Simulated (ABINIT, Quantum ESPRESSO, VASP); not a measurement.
CaC2 (I4/mmm, 3 atoms in the cell) computed with different codes at matched settings

Self-consistent single point.

```
CaC2
1.0
   -1.93430     1.93430     3.20211
    1.93430    -1.93430     3.20211
    1.93430     1.93430    -3.20211
Ca C
1 2
Direct
  0.00000   0.00000   0.00000
  0.59789   0.59789   0.00000
  0.40211   0.40211   0.00000
```

Shared settings, as Quantum ESPRESSO writes them: occupations = fixed; K_POINTS = automatic 4 4 4 0 0 0. Potentials and cutoffs stand in the table.

```
code                                                            model  pressure (GPa)  largest force (eV/Å)  gap on the mesh (eV)  cutoff
----------------  ---------------------------------------------------  --------------  --------------------  --------------------  ------
ABINIT                             LDA (PW92), PAW (JTH v2.0 LDA PAW)           -4.38                 0.170                 1.170   21 Ha
Quantum ESPRESSO  LDA (PZ), GBRV 1.5 ultrasoft (LDA) pseudopotentials           -4.35                 0.246                 1.193   40 Ry
VASP                     LDA (PZ), VASP's LDA PAW potentials (set 64)           -4.85                 0.190                     –  400 eV
```

A dash marks a value that a program does not give, or that is left out as unsure.

No gap is tabulated for VASP: it is not read from that output, or partly filled or unconverged empty levels leave it unsure.

Gaps are read on the mesh.

The spread over the programs that give each value: pressure within 0.50 GPa; largest force within 0.076 eV/Å; gap on the mesh within 0.023 eV.

The same LDA comes in different parametrisations, which differ slightly.

On the base mesh (12 12 12 0 0 0) the same programs gave: Quantum ESPRESSO pressure -4.36 GPa, gap on the mesh 1.189 eV; ABINIT pressure -4.39 GPa, gap on the mesh 1.166 eV; VASP pressure -4.86 GPa.

VASP's run is marked for a possible Pulay error in its stress at this cutoff; no cutoff test was made.

VASP ran the fixed occupations as a Gaussian smearing of 0.01 eV.

The starting cell comes from a database of computed structures (which also holds hypothetical and non-ambient phases and stackings), without a prior relaxation at this level.

Left out of this page: unnamed code, FLEUR and SIESTA (not drawn, or without a comparable value); CP2K (on another mesh).
